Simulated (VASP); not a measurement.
# TbSe2 (Fm-3m) in VASP: a series of runs

One crystal, TbSe2, is run at these levels: PBE+U; tasks: single point.

All numbers are computed with VASP 6.6.1; they aren't measurements. Logs are shortened: lines on timing, memory, paths and dates and some standing lists are left out, and cuts for length are marked.

## 1. Starting point

Symmetry: Fm-3m, No. 225, cubic system. The conventional cell has a = 6.886 Å, b = 6.886 Å, c = 6.886 Å, α = 90.00°, β = 90.00°, γ = 90.00°. Tb (site symmetry m-3m) is surrounded by 8 Se at 2.98 Å. Se (site symmetry -43m) has 4 Tb at 2.98 Å as nearest neighbours.

The cell comes from a database or a generator and needn't be the stable form of this composition.

## 2. Single point, PBE+U, collinear spin, typed start

Input file INCAR:

```
SYSTEM = TbSe2
  PREC = Accurate
  ENCUT = 520
  EDIFF = 1E-7
  ISMEAR = 0
  SIGMA = 0.05
  LREAL = .False.
  LASPH = .True.
  NELM = 150
  ALGO = Normal
  ISIF = 2
  LWAVE = .False.
  LCHARG = .False.
  ISPIN = 2
  MAGMOM = 6.63 0 0
  LORBIT = 11
  LMAXMIX = 6
  LDAU = .True.
  LDAUTYPE = 2
  LDAUL = 3 -1
  LDAUU = 6 0
  LDAUJ = 0 0
  LDAUPRINT = 1
  GGA = PE
  NBANDS = 26
```

Input file KPOINTS:

```
Automatic mesh
0
Gamma
  8 8 8
  0 0 0
```

Input file POSCAR:

```
TbSe2
1.0
    0.0000000000      3.4430667083      3.4430667083
    3.4430667083      0.0000000000      3.4430667083
    3.4430667083      3.4430667083      0.0000000000
Tb Se
1 2
Direct
    0.0000000000      0.0000000000      0.0000000000
    0.2500000000      0.2500000000      0.2500000000
    0.7500000000      0.7500000000      0.7500000000
```

Potentials or basis: VASP PAW PBE potentials, release 64 (Tb, Se).

On the command line:

```sh
$ cat potpaw_PBE.64/Tb/POTCAR potpaw_PBE.64/Se/POTCAR > POTCAR
$ mpirun -np 1 vasp_std > vasp.out
```

OUTCAR:

```text
SYSTEM = TbSe2
   PREC = Accurate
   ENCUT = 520
   EDIFF = 1E-7
   ISMEAR = 0
   LREAL = .False.
   LASPH = .True.
   NELM = 150
   ISIF = 2
   ISPIN = 2
   LORBIT = 11
   GGA = PE

 ion  position               nearest neighbor table
   1  0.000  0.000  0.000-   3 2.98   3 2.98   3 2.98   2 2.98   3 2.98   2 2.98   2 2.98   2 2.98

   2  0.250  0.250  0.250-   1 2.98   1 2.98   1 2.98   1 2.98
   3  0.750  0.750  0.750-   1 2.98   1 2.98   1 2.98   1 2.98

  LATTYP: Found a face centered cubic cell.
 ALAT       =     6.8861334166

  Lattice vectors:

 A1 = (   0.0000000000,   3.4430667083,   3.4430667083)
 A2 = (   3.4430667083,   0.0000000000,   3.4430667083)
 A3 = (   3.4430667083,   3.4430667083,   0.0000000000)

Analysis of symmetry for initial positions (statically):
=====================================================================
 Subroutine PRICEL returns:
 Original cell was already a primitive cell.

 Routine SETGRP: Setting up the symmetry group for a
 face centered cubic supercell.

 Subroutine GETGRP returns: Found 48 space group operations
 (whereof 48 operations were pure point group operations)
 out of a pool of 48 trial point group operations.

The static configuration has the point symmetry O_h .

Analysis of symmetry for dynamics (positions and initial velocities):
=====================================================================
 Subroutine PRICEL returns:
 Original cell was already a primitive cell.

 Routine SETGRP: Setting up the symmetry group for a
 face centered cubic supercell.

 Subroutine GETGRP returns: Found 48 space group operations
 (whereof 48 operations were pure point group operations)
 out of a pool of 48 trial point group operations.

The dynamic configuration has the point symmetry O_h .

Analysis of structural, dynamic, and magnetic symmetry:
=====================================================================
 Subroutine PRICEL returns:
 Original cell was already a primitive cell.

 Routine SETGRP: Setting up the symmetry group for a
 face centered cubic supercell.

 Subroutine GETGRP returns: Found 48 space group operations
 (whereof 48 operations were pure point group operations)
 out of a pool of 48 trial point group operations.

The overall configuration has the point symmetry O_h .

 Subroutine INISYM returns: Found 48 space group operations
 (whereof 48 operations are pure point group operations),
 and found     1 'primitive' translations

----------------------------------------------------------------------------------------

                                     Primitive cell

  volume of cell :      81.6331

  direct lattice vectors                    reciprocal lattice vectors
     0.000000000  3.443066708  3.443066708    -0.145219376  0.145219376  0.145219376
     3.443066708  0.000000000  3.443066708     0.145219376 -0.145219376  0.145219376
     3.443066708  3.443066708  0.000000000     0.145219376  0.145219376 -0.145219376

  length of vectors
     4.869231635  4.869231635  4.869231635     0.251527338  0.251527338  0.251527338

  position of ions in fractional coordinates (direct lattice)
     0.000000000  0.000000000  0.000000000
     0.250000000  0.250000000  0.250000000
     0.750000000  0.750000000  0.750000000

  ion indices of the primitive-cell ions
   primitive index   ion index
                 1           1
                 2           2
                 3           3

----------------------------------------------------------------------------------------

 KPOINTS: Automatic mesh

Automatic generation of k-mesh.
 Grid dimensions read from file:
 generate k-points for:    8    8    8

 Generating k-lattice:

[... 63 lines left out ...]
   EDIFFG = 0.1E-05   stopping-criterion for IOM
   NSW    =      0    number of steps for IOM
   IBRION =     -1    ionic relax: 0-MD 1-quasi-New 2-CG
   NFREE  =      0    steps in history (QN), initial steepest desc. (CG)
   ISIF   =      2    stress and relaxation
   ISYM   =      2    0-nonsym 1-usesym 2-fastsym
   POTIM  = 0.5000    time-step for ionic-motion
   TEBEG  =    0.0;   TEEND  =   0.0 temperature during run
   PSTRESS=    0.0 pullay stress
   NELECT =      31.0000    total number of electrons
   NUPDOWN=      -1.0000    fix difference up-down
   EMIN   =  10.00;   EMAX   =-10.00  energy-range for DOS
   EFERMI =   0.00;   METHOD = LEGACY
   ISMEAR =     0;   SIGMA  =   0.05  broadening in eV -4-tet -1-fermi 0-gaus
   EFERMI_NEDOS =   21; number of points for ismear=-14 and -15
   IALGO  =     38    algorithm
   IMIX   =      4    mixing-type and parameters
     AMIX     =   0.40;   BMIX     =  1.00
     AMIX_MAG =   1.60;   BMIX_MAG =  1.00
  volume/ion in A,a.u.               =      27.21       183.63
  Fermi-wavevector in a.u.,A,eV,Ry     =   1.185514  2.240296 19.122214  1.405443
  Thomas-Fermi vector in A             =   2.321706
   LORBIT       =     11    0 simple, 1 ext, 2 COOP (PROOUT), +10 PAW based schemes
 LDA+U is selected, type is set to LDAUTYPE =  2
   angular momentum for each species LDAUL =     3   -1
   U (eV)           for each species LDAUU =   6.0  0.0
   J (eV)           for each species LDAUJ =   0.0  0.0
   GGA     = PE    functional components
   LHFCALC =     F    Hartree Fock is set to
   AEXX    =    0.0000 exact exchange contribution
   IVDW    =     0    specifies the selected vdW correction
   LEPSILON=     F    determine dielectric tensor
   LRPA    =     F    only Hartree local field effects (RPA)
 spin polarized calculation
 Gauss-broadening in eV      SIGMA  =   0.05
  energy-cutoff  :      520.00
  volume of cell :       81.63
 maximum number of plane-waves:      2216
   NGX = 19   NGY = 19   NGZ = 19

atom =   1  type =  1  l = 3

 onsite density matrix

spin component  1

  0.9936  0.0000  0.0001  0.0000 -0.0000 -0.0000  0.0000
  0.0000  0.9957 -0.0000 -0.0000 -0.0000 -0.0000 -0.0000
  0.0001 -0.0000  0.9936 -0.0000 -0.0000  0.0000  0.0000
  0.0000 -0.0000 -0.0000  0.9937  0.0000 -0.0000  0.0000
 -0.0000 -0.0000 -0.0000  0.0000  0.9936  0.0000 -0.0001
 -0.0000 -0.0000  0.0000 -0.0000  0.0000  0.9935  0.0000
  0.0000 -0.0000  0.0000  0.0000 -0.0001  0.0000  0.9936

spin component  2

  0.1836 -0.0000  0.1391 -0.0000  0.0000  0.0000  0.0000
 -0.0000  0.0362 -0.0000  0.0000  0.0000 -0.0000 -0.0000
  0.1391 -0.0000  0.1117  0.0000  0.0000 -0.0000  0.0000
 -0.0000  0.0000  0.0000  0.2914 -0.0000  0.0000 -0.0000
  0.0000  0.0000  0.0000 -0.0000  0.1117  0.0000 -0.1391
  0.0000 -0.0000 -0.0000  0.0000  0.0000  0.0040 -0.0000
  0.0000 -0.0000  0.0000 -0.0000 -0.1391 -0.0000  0.1836

 occupancies and eigenvectors

  o =  0.0040  v =  0.0000  0.0000  0.0000  0.0000  0.0000  0.0000  0.0000  0.0000  0.0000 -0.0000 -0.0000  0.0000  1.0000  0.0000      0.0000  0.0000  0.0000  0.0000  0.0000  0.0000  0.0000  0.0000  0.0000  0.0000  0.0000  0.0000  0.0000  0.0000
  o =  0.0040  v =  0.0000  0.0000  0.0000  0.0000  0.0000  0.0000  0.0000  0.6124  0.0000 -0.7906  0.0000 -0.0000 -0.0000 -0.0000      0.0000  0.0000  0.0000  0.0000  0.0000  0.0000  0.0000  0.0000  0.0000  0.0000  0.0000  0.0000  0.0000  0.0000
  o =  0.0040  v =  0.0000  0.0000  0.0000  0.0000  0.0000  0.0000  0.0000  0.0000 -0.0000  0.0000 -0.0000 -0.7906  0.0000 -0.6124      0.0000  0.0000  0.0000  0.0000  0.0000  0.0000  0.0000  0.0000  0.0000  0.0000  0.0000  0.0000  0.0000  0.0000
  o =  0.0362  v =  0.0000  0.0000  0.0000  0.0000  0.0000  0.0000  0.0000  0.0000  1.0000  0.0000  0.0000 -0.0000  0.0000 -0.0000      0.0000  0.0000  0.0000  0.0000  0.0000  0.0000  0.0000  0.0000  0.0000  0.0000  0.0000  0.0000  0.0000  0.0000
  o =  0.2914  v =  0.0000  0.0000  0.0000  0.0000  0.0000  0.0000  0.0000  0.0000 -0.0000  0.0000  1.0000 -0.0001  0.0000  0.0001      0.0000  0.0000  0.0000  0.0000  0.0000  0.0000  0.0000  0.0000  0.0000  0.0000  0.0000  0.0000  0.0000  0.0000
  o =  0.2914  v =  0.0000  0.0000  0.0000  0.0000  0.0000  0.0000  0.0000 -0.7906  0.0000 -0.6124  0.0000 -0.0000 -0.0000 -0.0000      0.0000  0.0000  0.0000  0.0000  0.0000  0.0000  0.0000  0.0000  0.0000  0.0000  0.0000  0.0000  0.0000  0.0000
  o =  0.2914  v =  0.0000  0.0000  0.0000  0.0000  0.0000  0.0000  0.0000  0.0000 -0.0000 -0.0000 -0.0001 -0.6124  0.0000  0.7906      0.0000  0.0000  0.0000  0.0000  0.0000  0.0000  0.0000  0.0000  0.0000  0.0000  0.0000  0.0000  0.0000  0.0000
  o =  0.9935  v = -0.0000  0.0000  0.0000 -0.0000  0.7906  0.0003  0.6124  0.0000  0.0000  0.0000  0.0000  0.0000  0.0000  0.0000      0.0000  0.0000  0.0000  0.0000  0.0000  0.0000  0.0000  0.0000  0.0000  0.0000  0.0000  0.0000  0.0000  0.0000
  o =  0.9935  v = -0.6124 -0.0000  0.7906  0.0000 -0.0000 -0.0000 -0.0000  0.0000  0.0000  0.0000  0.0000  0.0000  0.0000  0.0000      0.0000  0.0000  0.0000  0.0000  0.0000  0.0000  0.0000  0.0000  0.0000  0.0000  0.0000  0.0000  0.0000  0.0000
  o =  0.9935  v = -0.0000 -0.0000  0.0000  0.0000 -0.0002  1.0000 -0.0002  0.0000  0.0000  0.0000  0.0000  0.0000  0.0000  0.0000      0.0000  0.0000  0.0000  0.0000  0.0000  0.0000  0.0000  0.0000  0.0000  0.0000  0.0000  0.0000  0.0000  0.0000
  o =  0.9937  v =  0.0000  0.0000  0.0000  0.0001 -0.6124  0.0000  0.7906  0.0000  0.0000  0.0000  0.0000  0.0000  0.0000  0.0000      0.0000  0.0000  0.0000  0.0000  0.0000  0.0000  0.0000  0.0000  0.0000  0.0000  0.0000  0.0000  0.0000  0.0000
  o =  0.9937  v = -0.7906  0.0000 -0.6124 -0.0000 -0.0000  0.0000  0.0000  0.0000  0.0000  0.0000  0.0000  0.0000  0.0000  0.0000      0.0000  0.0000  0.0000  0.0000  0.0000  0.0000  0.0000  0.0000  0.0000  0.0000  0.0000  0.0000  0.0000  0.0000
  o =  0.9937  v = -0.0000  0.0000 -0.0000  1.0000  0.0000 -0.0000 -0.0000  0.0000  0.0000  0.0000  0.0000  0.0000  0.0000  0.0000      0.0000  0.0000  0.0000  0.0000  0.0000  0.0000  0.0000  0.0000  0.0000  0.0000  0.0000  0.0000  0.0000  0.0000
  o =  0.9957  v =  0.0000  1.0000  0.0000 -0.0000  0.0000  0.0000 -0.0000  0.0000  0.0000  0.0000  0.0000  0.0000  0.0000  0.0000      0.0000  0.0000  0.0000  0.0000  0.0000  0.0000  0.0000  0.0000  0.0000  0.0000  0.0000  0.0000  0.0000  0.0000

 number of electron      30.9999996 magnetization       6.3890913

 Free energy of the ion-electron system (eV)
  ---------------------------------------------------
  ext. energy  EPLUGINS =         0.00000000
  ---------------------------------------------------
  free energy    TOTEN  =       -18.13486169 eV

  energy without entropy =      -18.11665897  energy(sigma->0) =      -18.12576033

 E-fermi :   2.6157     XC(G=0):  -9.4745

 val. band max:        2.6128276823   @ k =  -0.3750   0.2500   0.0000
 cond. band min:       2.6168693366   @ k =   0.5000   0.5000   0.0000
 fundamental gap:      0.0040416543
 Fermi energy:         2.6157114681

 spin component 1

 k-point     1 :       0.0000    0.0000    0.0000
  band No.  band energies     occupation
      1     -44.4233      1.00000
      2     -20.7450      1.00000
      3     -20.7450      1.00000
      4     -20.7450      1.00000
      5     -10.3887      1.00000
      6      -8.3787      1.00000
[... 1385 lines left out ...]
     25       9.9132      0.00000
     26      10.2256      0.00000

 [... further k-points ...]
[... 5 lines left out ...]
  --------------------------------------------------------------------------------------
  -------------------------------------------------------------------------------------
  Total       -0.6876849     -0.6876849     -0.6876849     -0.0000000     -0.0000000      0.0000000
  in kB      -13.4968911    -13.4968911    -13.4968911     -0.0000000     -0.0000000      0.0000000
  external PRESSURE =     -13.4968911 kB  Pullay stress =       0.0000000 kB

 VOLUME and BASIS-vectors are now :
 -----------------------------------------------------------------------------
  energy-cutoff  :      520.00
  volume of cell :       81.63
      direct lattice vectors                 reciprocal lattice vectors
     0.000000000  3.443066708  3.443066708    -0.145219376  0.145219376  0.145219376
     3.443066708  0.000000000  3.443066708     0.145219376 -0.145219376  0.145219376
     3.443066708  3.443066708  0.000000000     0.145219376  0.145219376 -0.145219376

 POSITION                                       TOTAL-FORCE (eV/Angst)
 -----------------------------------------------------------------------------------
      0.00000      0.00000      0.00000         0.000000     -0.000000     -0.000000
      1.72153      1.72153      1.72153        -0.000000     -0.000000     -0.000000
      5.16460      5.16460      5.16460         0.000000      0.000000      0.000000
 -----------------------------------------------------------------------------------
    total drift:                               -0.000000      0.000000      0.000000

  FREE ENERGIE OF THE ION-ELECTRON SYSTEM (eV)
  ---------------------------------------------------
  free  energy   TOTEN  =       -18.1348616884 eV

  energy  without entropy=      -18.1166589702  energy(sigma->0) =      -18.12576033

 total charge

# of ion       s       p       d       f       tot
--------------------------------------------------
    1        2.035   5.641   0.524   7.873  16.073
    2        1.464   2.359   0.018   0.000   3.841
    3        1.464   2.359   0.018   0.000   3.841
--------------------------------------------------
tot          4.963  10.359   0.560   7.873  23.755

 magnetization (x)

# of ion       s       p       d       f       tot
--------------------------------------------------
    1       -0.002  -0.056   0.071   6.032   6.045
    2        0.002   0.052   0.001   0.000   0.054
    3        0.002   0.052   0.001   0.000   0.054
--------------------------------------------------
tot          0.001   0.047   0.073   6.032   6.154
```

It took 17 min on 1 thread of Intel Xeon Platinum 8488C (Sapphire Rapids), shared host; peak memory 0.32 GiB.

What came out:

- Free energy: -18.1349 eV
- Pressure: -1.3 GPa
- Band gap on the k mesh: none (metal or under the smearing width)
- Net moment: 6.39 μB per cell
- Site moments: Tb +6.04; Se +0.05 μB
- Valence electrons inside the program's atomic spheres: Tb 16.07; Se 3.84

Eigenvalues of the final occupation matrices:
| site | spin | trace | eigenvalues |
| --- | --- | --- | --- |
| site 1 f | 1 | 6.96 | 0.99 0.99 0.99 0.99 0.99 0.99 1.00 |
| site 1 f | 2 | 0.92 | 0.00 0.00 0.00 0.04 0.29 0.29 0.29 |

Caveat: the magnetic or orbital state may not be the lowest; spin-orbit coupling is left out, which moves the levels of the heavy elements. The state reached can hang on the start; a lower one may exist.

## 3. Single point, PBE+U, collinear spin, typed start

This run uses another cell than the first one, of 23.14 Å³/atom, 0.850 times its volume.

Input file INCAR:

```
SYSTEM = TbSe2
ALGO = Normal ; EDIFF = 1E-6
ENCUT = 520 ; GGA = PE
ISIF = 2 ; ISMEAR = 0
ISPIN = 2 ; LASPH = .TRUE.
LCHARG = .TRUE. ; LDAU = .TRUE.
LDAUJ = 0 0 ; LDAUL = 3 -1
LDAUPRINT = 1 ; LDAUTYPE = 2
LDAUU = 6 0 ; LELF = .TRUE.
LMAXMIX = 6 ; LORBIT = 11
LREAL = .FALSE. ; LVHAR = .TRUE.
LWAVE = .FALSE. ; MAGMOM = 7 0 0
NBANDS = 26 ; NELM = 150
PREC = Accurate ; SIGMA = 0.05
```

Input file KPOINTS:

```
k-points
0
G
  8 8 8
  0 0 0
```

Input file POSCAR:

```
TbSe2
1.0
    0.0000000000      3.2619597389      3.2619597389
    3.2619597389      0.0000000000      3.2619597389
    3.2619597389      3.2619597389      0.0000000000
Tb Se
1 2
Direct
    0.0000000000      0.0000000000      0.0000000000
    0.2500000000      0.2500000000      0.2500000000
    0.7500000000      0.7500000000      0.7500000000
```

Potentials or basis: VASP PAW PBE potentials, release 64 (Tb, Se).

On the command line:

```sh
$ cat potpaw_PBE.64/Tb/POTCAR potpaw_PBE.64/Se/POTCAR > POTCAR
$ mpirun -np 1 vasp_std > vasp.out
```

Wall time 14 min (1 thread of Intel Xeon Platinum 8488C (Sapphire Rapids), shared host); peak memory 0.31 GiB.

It converged, with:

```yaml
Free_energy: -13.4582 eV
Pressure: 11.7 GPa
Band_gap_on_the_k_mesh: none (metal or under the smearing width)
Net_moment: 0.01 μB per cell
Site_moments: Tb -0.09; Se +0.03 μB
Valence_electrons_inside_the_program's_atomic_spheres: Tb 16.29; Se 3.92
```

Levels at points of the mesh, in eV from the Fermi level:
Spin up:
```csv
k point,band 13,band 14,band 15,band 16,band 17,band 18
"(0.00, 0.00, 0.00)",-4.16,0.25,0.25,0.25,2.05,2.05
"(0.50, 0.00, 0.00)",-2.49,-2.03,-1.64,-1.64,2.05,2.10
"(0.50, 0.50, 0.00)",-3.36,-0.55,-0.55,1.34,1.91,1.91
```
Spin down:
```
           k point  band 11  band 12  band 13  band 14  band 15  band 16  band 17  band 18  band 19  band 20
(0.00, 0.00, 0.00)    -4.15    -4.15    -0.59    -0.59    -0.59     0.27     0.89     0.89     0.89     2.29
(0.50, 0.00, 0.00)    -3.26    -2.47    -2.25    -1.64    -1.64    -0.02     0.11     0.11     0.39     3.07
(0.50, 0.50, 0.00)    -3.27    -3.27    -0.56    -0.56    -0.30     0.00     0.00     0.03     1.85     1.95
```

Eigenvalues of the final occupation matrices:
```
    site  spin  trace                         eigenvalues
site 1 f     1   3.98  0.01 0.01 0.01 0.99 0.99 0.99 0.99
site 1 f     2   4.07  0.27 0.27 0.27 0.29 0.99 0.99 0.99
```

Caveat: the magnetic or orbital state may not be the lowest; spin-orbit coupling is left out, which moves the levels of the heavy elements; the moment fell far below its start of 7 μB, so a state of higher moment may lie lower in energy.

[end of part 1 of 2]
